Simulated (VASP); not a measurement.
# Li (Im-3m) in VASP: notebook

Runs on Li. Level: PBE. Tasks: single point.

Everything below comes from runs of VASP 6.6.1. Logs are shortened: lines on timing, memory, paths and dates and some standing lists are left out, and cuts for length are marked.

## 1. The crystal as given

Symmetry: Im-3m, No. 229, cubic system. Conventional cell: a = 3.431 Å, b = 3.431 Å, c = 3.431 Å, α = 90.00°, β = 90.00°, γ = 90.00°. Li (site symmetry m-3m) is surrounded by 8 Li at 2.97 Å.

## 2. Single point, PBE

The input, INCAR:

```
SYSTEM = Li
PREC = Accurate
ENCUT = 520
EDIFF = 1E-6
ISMEAR = -1
SIGMA = 0.3
LREAL = .FALSE.
LASPH = .TRUE.
NELM = 60
ALGO = Normal
ISIF = 2
LWAVE = .FALSE.
LCHARG = .FALSE.
GGA = PE
NBANDS = 8
```

The input, KPOINTS:

```
regular mesh
0
G
  13 13 13
  0 0 0
```

The input, POSCAR:

```
Li
1.0
   -1.7154150880      1.7154150880      1.7154150880
    1.7154150880     -1.7154150880      1.7154150880
    1.7154150880      1.7154150880     -1.7154150880
Li
1
Direct
    0.0000000000      0.0000000000      0.0000000000
```

Potentials or basis: VASP PAW PBE potentials, release 64 (Li_sv).

The run is started by

```
$ cat potpaw_PBE.64/Li_sv/POTCAR > POTCAR
$ mpirun -np 1 vasp_std > vasp.out
```

OUTCAR:

```text
SYSTEM = Li
   PREC = Accurate
   ENCUT = 520
   EDIFF = 1E-6
   ISMEAR = -1
   LREAL = .FALSE.
   LASPH = .TRUE.
   NELM = 60
   ISIF = 2
   GGA = PE

 ion  position               nearest neighbor table
   1  0.000  0.000  0.000-

  LATTYP: Found a body centered cubic cell.
 ALAT       =     3.4308301760

  Lattice vectors:

 A1 = (  -1.7154150880,   1.7154150880,   1.7154150880)
 A2 = (   1.7154150880,  -1.7154150880,   1.7154150880)
 A3 = (   1.7154150880,   1.7154150880,  -1.7154150880)

Analysis of symmetry for initial positions (statically):
=====================================================================
 Subroutine PRICEL returns:
 Original cell was already a primitive cell.

 Routine SETGRP: Setting up the symmetry group for a
 body centered cubic supercell.

 Subroutine GETGRP returns: Found 48 space group operations
 (whereof 48 operations were pure point group operations)
 out of a pool of 48 trial point group operations.

The static configuration has the point symmetry O_h .

Analysis of symmetry for dynamics (positions and initial velocities):
=====================================================================
 Subroutine PRICEL returns:
 Original cell was already a primitive cell.

 Routine SETGRP: Setting up the symmetry group for a
 body centered cubic supercell.

 Subroutine GETGRP returns: Found 48 space group operations
 (whereof 48 operations were pure point group operations)
 out of a pool of 48 trial point group operations.

The dynamic configuration has the point symmetry O_h .

 Subroutine INISYM returns: Found 48 space group operations
 (whereof 48 operations are pure point group operations),
 and found     1 'primitive' translations

----------------------------------------------------------------------------------------

                                     Primitive cell

  volume of cell :      20.1915

  direct lattice vectors                    reciprocal lattice vectors
    -1.715415088  1.715415088  1.715415088     0.000000000  0.291474643  0.291474643
     1.715415088 -1.715415088  1.715415088     0.291474643  0.000000000  0.291474643
     1.715415088  1.715415088 -1.715415088     0.291474643  0.291474643  0.000000000

  length of vectors
     2.971186088  2.971186088  2.971186088     0.412207393  0.412207393  0.412207393

  position of ions in fractional coordinates (direct lattice)
     0.000000000  0.000000000  0.000000000

[... 71 lines left out ...]
   LSORBIT =      F    spin-orbit coupling
   LASPH  =      T    aspherical Exc in radial PAW
   ENCUT  =  520.0 eV  38.22 Ry    6.18 a.u.   5.52  5.52  5.52*2*pi/ulx,y,z
   NELM   =     60;   NELMIN=  2; NELMDL= -5     # of ELM steps
   EDIFF  = 0.1E-05   stopping-criterion for ELM
   LREAL  =      F    real-space projection
   EDIFFG = 0.1E-04   stopping-criterion for IOM
   NSW    =      0    number of steps for IOM
   IBRION =     -1    ionic relax: 0-MD 1-quasi-New 2-CG
   NFREE  =      0    steps in history (QN), initial steepest desc. (CG)
   ISIF   =      2    stress and relaxation
   ISYM   =      2    0-nonsym 1-usesym 2-fastsym
   POTIM  = 0.5000    time-step for ionic-motion
   TEBEG  =    0.0;   TEEND  =   0.0 temperature during run
   PSTRESS=    0.0 pullay stress
   NELECT =       3.0000    total number of electrons
   NUPDOWN=      -1.0000    fix difference up-down
   EMIN   =  10.00;   EMAX   =-10.00  energy-range for DOS
   EFERMI =   0.00;   METHOD = LEGACY
   ISMEAR =    -1;   SIGMA  =   0.30  broadening in eV -4-tet -1-fermi 0-gaus
   EFERMI_NEDOS =   21; number of points for ismear=-14 and -15
   IALGO  =     38    algorithm
   IMIX   =      4    mixing-type and parameters
     AMIX     =   0.40;   BMIX     =  1.00
     AMIX_MAG =   1.60;   BMIX_MAG =  1.00
  volume/ion in A,a.u.               =      20.19       136.26
  Fermi-wavevector in a.u.,A,eV,Ry     =   0.867080  1.638544 10.229246  0.751828
  Thomas-Fermi vector in A             =   1.985563
   LORBIT       =      0    0 simple, 1 ext, 2 COOP (PROOUT), +10 PAW based schemes
   GGA     = PE    functional components
   LHFCALC =     F    Hartree Fock is set to
   AEXX    =    0.0000 exact exchange contribution
   IVDW    =     0    specifies the selected vdW correction
   LEPSILON=     F    determine dielectric tensor
   LRPA    =     F    only Hartree local field effects (RPA)
 non-spin polarized calculation
  energy-cutoff  :      520.00
  volume of cell :       20.19
 maximum number of plane-waves:       559
 NGX is ok and might be reduce to    24
   NGX = 11   NGY = 11   NGZ = 11

 number of electron       3.0000001 magnetization

 Free energy of the ion-electron system (eV)
  ---------------------------------------------------
  ext. energy  EPLUGINS =         0.00000000
  ---------------------------------------------------
  free energy    TOTEN  =        -1.97418866 eV

  energy without entropy =       -1.83982261  energy(sigma->0) =       -1.90700563

 E-fermi :   0.6108     XC(G=0):  -7.0530

 val. band max:        0.5407417348   @ k =  -0.3077   0.4615   0.0769
 cond. band min:       0.6598465500   @ k =  -0.3846   0.4615   0.0769
 fundamental gap:      0.1191048152
 Fermi energy:         0.6107754399

 k-point     1 :       0.0000    0.0000    0.0000
  band No.  band energies     occupation
      1     -45.8885      2.00000
      2      -2.9283      1.99998
      3      15.2837      0.00000
      4      15.2837      0.00000
      5      15.2837      0.00000
      6      20.0625      0.00000
      7      20.0626      0.00000
      8      20.0626      0.00000
[... 243 lines left out ...]
 k-point    24 :       0.2308    0.0769    0.0769
  band No.  band energies     occupation
      1     -45.8742      2.00000
      2      -0.9132      1.98764
      3       7.7064      0.00000
      4      10.6649      0.00000
      5      11.1784      0.00000
      6      17.9805      0.00000
      7      18.6090      0.00000
      8      21.6280      0.00000

 [... further k-points ...]
[... 5 lines left out ...]
  --------------------------------------------------------------------------------------
  -------------------------------------------------------------------------------------
  Total        0.0179352      0.0179352      0.0179352      0.0000000     -0.0000000      0.0000000
  in kB        1.4231434      1.4231434      1.4231434      0.0000000     -0.0000000      0.0000000
  external PRESSURE =       1.4231434 kB  Pullay stress =       0.0000000 kB

 VOLUME and BASIS-vectors are now :
 -----------------------------------------------------------------------------
  energy-cutoff  :      520.00
  volume of cell :       20.19
      direct lattice vectors                 reciprocal lattice vectors
    -1.715415088  1.715415088  1.715415088     0.000000000  0.291474643  0.291474643
     1.715415088 -1.715415088  1.715415088     0.291474643  0.000000000  0.291474643
     1.715415088  1.715415088 -1.715415088     0.291474643  0.291474643  0.000000000

 POSITION                                       TOTAL-FORCE (eV/Angst)
 -----------------------------------------------------------------------------------
      0.00000      0.00000      0.00000        -0.000000     -0.000000      0.000000
 -----------------------------------------------------------------------------------
    total drift:                               -0.000000     -0.000000      0.000000

  FREE ENERGIE OF THE ION-ELECTRON SYSTEM (eV)
  ---------------------------------------------------
  free  energy   TOTEN  =        -1.9741886564 eV

  energy  without entropy=       -1.8398226097  energy(sigma->0) =       -1.90700563
```

OSZICAR:

```text
N       E                     dE             d eps       ncg     rms          rms(c)
DAV:   1    -0.265717980443E-01   -0.26572E-01   -0.70510E+02  1360   0.256E+02
DAV:   2    -0.195526623287E+01   -0.19287E+01   -0.18300E+01  2024   0.353E+01
DAV:   3    -0.197553981088E+01   -0.20274E-01   -0.20258E-01  1464   0.318E+00
DAV:   4    -0.197599877434E+01   -0.45896E-03   -0.45894E-03  2064   0.348E-01
DAV:   5    -0.197600083368E+01   -0.20593E-05   -0.20593E-05  1536   0.177E-02    0.238E-01
DAV:   6    -0.197477674966E+01    0.12241E-02   -0.31255E-04  2152   0.689E-02    0.134E-01
DAV:   7    -0.197418860289E+01    0.58815E-03   -0.71377E-04  2088   0.104E-01    0.277E-02
DAV:   8    -0.197418865636E+01   -0.53470E-07   -0.68389E-06  1496   0.187E-02
   1 F= -.19741887E+01 E0= -.19070056E+01  d E =-.134366E+00
```

stdout:

```text
POSCAR found type information on POSCAR Li
 POSCAR found :  1 types and       1 ions
 scaLAPACK will be used
 LDA part: xc-table for (Slater+PW92), standard interpolation
 POSCAR, INCAR and KPOINTS ok, starting setup
 FFT: planning ... GRIDC
 FFT: planning ... GRID_SOFT
 FFT: planning ... GRID
 WAVECAR not read
 entering main loop
```

Wall time 6.2 s (1 thread of AMD EPYC 9R45 (Zen 5), shared host); peak memory 0.1 GiB.

Results:

* Free energy: -1.9742 eV
* Band gap on the k mesh: none (metal or under the smearing width)

Levels at points of the mesh, in eV from the Fermi level:
```csv
k point,band 1,band 2,band 3,band 4
"(0.00, 0.00, 0.00)",-46.50,-3.54,14.67,14.67
```

Caveat: the cutoff is under 1.25 times the usual one of these potentials, so pressure, stress and relaxed cells hold a basis-set (Pulay) error.

## 3. Single point, PBE

The input, INCAR:

```
SYSTEM = Li
PREC     = Accurate       ! precision mode
ENCUT    = 520            ! plane-wave cutoff, eV
EDIFF    = 1E-7           ! SCF threshold, eV
ISMEAR   = -1             ! smearing method
SIGMA    = 0.6            ! smearing width, eV
LREAL    = .FALSE.        ! projectors in reciprocal space
LASPH    = .TRUE.         ! aspherical terms in the spheres
NELM     = 80             ! most SCF steps
ALGO     = Normal         ! electronic algorithm
ISIF     = 2              ! what is computed and relaxed
LWAVE    = .FALSE.        ! write WAVECAR
LCHARG   = .TRUE.         ! write CHGCAR
GGA      = PE             ! functional
LELF     = .TRUE.         ! ELF
LVHAR    = .TRUE.       
NBANDS   = 8              ! bands
```

The input, KPOINTS:

```
Automatic mesh
0
G
  13 13 13
  0 0 0
```

POSCAR is that of step 2.

Potentials or basis: VASP PAW PBE potentials, release 64 (Li_sv).

The run is started by

```
$ cat potpaw_PBE.64/Li_sv/POTCAR > POTCAR
$ mpirun -np 1 vasp_std > vasp.out
```

Wall time 8.1 s (1 thread of Intel Xeon 6975P-C, shared host); peak memory 0.13 GiB.

Results (log left out):

```
Free energy            : -2.1611 eV
Band gap on the k mesh : none (metal or under the smearing width)
```

Levels at points of the mesh, in eV from the Fermi level:
```tsv
k point	band 1	band 2	band 3	band 4	band 5	band 6
(0.00, 0.00, 0.00)	-46.46	-3.49	14.72	14.72	14.72	19.50
```

Caveat: the cutoff is under 1.25 times the usual one of these potentials, so pressure, stress and relaxed cells hold a basis-set (Pulay) error.

## 4. Single point, PBE

The input, INCAR:

```
SYSTEM = Li
  PREC = Accurate
  ENCUT = 520
  EDIFF = 1E-7
  ISMEAR = -1
  SIGMA = 1.0
  LREAL = .FALSE.
  LASPH = .TRUE.
  NELM = 80
  ALGO = Normal
  ISIF = 2
  LWAVE = .FALSE.
  LCHARG = .FALSE.
  GGA = PE
  NBANDS = 8
```

The input, KPOINTS:

```
regular mesh
0
G
  13 13 13
  0 0 0
```

POSCAR is that of step 3.

Potentials or basis: VASP PAW PBE potentials, release 64 (Li_sv).

The run is started by

```
$ cat potpaw_PBE.64/Li_sv/POTCAR > POTCAR
$ mpirun -np 1 vasp_std > vasp.out
```

OUTCAR:

```text
SYSTEM = Li
   PREC = Accurate
   ENCUT = 520
   EDIFF = 1E-7
   ISMEAR = -1
   LREAL = .FALSE.
   LASPH = .TRUE.
   NELM = 80
   ISIF = 2
   GGA = PE

 ion  position               nearest neighbor table
   1  0.000  0.000  0.000-

  LATTYP: Found a body centered cubic cell.
 ALAT       =     3.4308301760

  Lattice vectors:

 A1 = (  -1.7154150880,   1.7154150880,   1.7154150880)
 A2 = (   1.7154150880,  -1.7154150880,   1.7154150880)
 A3 = (   1.7154150880,   1.7154150880,  -1.7154150880)

Analysis of symmetry for initial positions (statically):
[... 434 lines left out ...]
      1     -45.8828      2.00000
      2      -0.9089      1.60298
      3       7.7109      0.00146
      4      10.6699      0.00008
      5      11.1837      0.00005
      6      17.9866      0.00000
      7      18.6149      0.00000
      8      21.6334      0.00000

 [... further k-points ...]
[... 5 lines left out ...]
  --------------------------------------------------------------------------------------
  -------------------------------------------------------------------------------------
  Total        0.2149592      0.2149592      0.2149592      0.0000000      0.0000000      0.0000000
  in kB       17.0568581     17.0568581     17.0568581      0.0000000      0.0000000      0.0000000
  external PRESSURE =      17.0568581 kB  Pullay stress =       0.0000000 kB

 VOLUME and BASIS-vectors are now :
 -----------------------------------------------------------------------------
  energy-cutoff  :      520.00
  volume of cell :       20.19
      direct lattice vectors                 reciprocal lattice vectors
    -1.715415088  1.715415088  1.715415088     0.000000000  0.291474643  0.291474643
     1.715415088 -1.715415088  1.715415088     0.291474643  0.000000000  0.291474643
     1.715415088  1.715415088 -1.715415088     0.291474643  0.291474643  0.000000000

 POSITION                                       TOTAL-FORCE (eV/Angst)
 -----------------------------------------------------------------------------------
      0.00000      0.00000      0.00000        -0.000000      0.000000      0.000000
 -----------------------------------------------------------------------------------
    total drift:                               -0.000000      0.000000      0.000000

  FREE ENERGIE OF THE ION-ELECTRON SYSTEM (eV)
  ---------------------------------------------------
  free  energy   TOTEN  =        -2.5456983506 eV

  energy  without entropy=       -1.4144548250  energy(sigma->0) =       -1.98007659
```

OSZICAR:

```text
N       E                     dE             d eps       ncg     rms          rms(c)
DAV:   1    -0.589463248905E+00   -0.58946E+00   -0.70510E+02  1360   0.256E+02
DAV:   2    -0.252806763655E+01   -0.19386E+01   -0.18820E+01  2024   0.353E+01
DAV:   3    -0.254797651038E+01   -0.19909E-01   -0.19892E-01  1464   0.314E+00
DAV:   4    -0.254840238857E+01   -0.42588E-03   -0.42585E-03  2064   0.337E-01
DAV:   5    -0.254840427272E+01   -0.18842E-05   -0.18842E-05  1536   0.168E-02    0.376E-01
DAV:   6    -0.254661999235E+01    0.17843E-02   -0.35823E-04  2136   0.887E-02    0.212E-01
DAV:   7    -0.254569984898E+01    0.92014E-03   -0.75394E-04  2176   0.109E-01    0.227E-02
DAV:   8    -0.254570185050E+01   -0.20015E-05   -0.75569E-06  1648   0.191E-02    0.226E-03
DAV:   9    -0.254569955367E+01    0.22968E-05   -0.38112E-07  2472   0.468E-03    0.355E-04
DAV:  10    -0.254569857136E+01    0.98231E-06   -0.20753E-08   904   0.101E-03    0.721E-05
DAV:  11    -0.254569837167E+01    0.19969E-06   -0.64617E-09   736   0.588E-04    0.273E-05
DAV:  12    -0.254569835057E+01    0.21094E-07   -0.11986E-09   720   0.274E-04
   1 F= -.25456984E+01 E0= -.19800766E+01  d E =-.113124E+01
```

Wall time 7.6 s (1 thread of Intel Xeon 6975P-C, shared host); peak memory 0.13 GiB.

Results:

- Free energy: -2.5457 eV
- Band gap on the k mesh: none (metal or under the smearing width)

Levels at points of the mesh, in eV from the Fermi level:
```tsv
k point	band 1	band 2	band 3	band 4	band 5	band 6
(0.00, 0.00, 0.00)	-46.38	-3.41	14.80	14.80	14.80	19.58
```

Caveat: the cutoff is under 1.25 times the usual one of these potentials, so pressure, stress and relaxed cells hold a basis-set (Pulay) error.

## 5. Overview

```tsv
smearing	gap on the mesh (eV)
fermi-dirac 0.3 eV	none
fermi-dirac 0.6 eV	none
fermi-dirac 1 eV	none
```

Alike in all rows: task single point; level PBE; potentials or basis VASP PAW PBE potentials, release 64 (Li_sv); no spin polarisation; cell as given; k mesh 13 × 13 × 13; cutoff (eV) 520.

Every run on the cell as given and a fine mesh finds a metal.

Caveats: the cutoff is under 1.25 times the usual one of these potentials, so pressure, stress and relaxed cells hold a basis-set (Pulay) error.

Absolute energies hang on the potentials; compare differences alone.
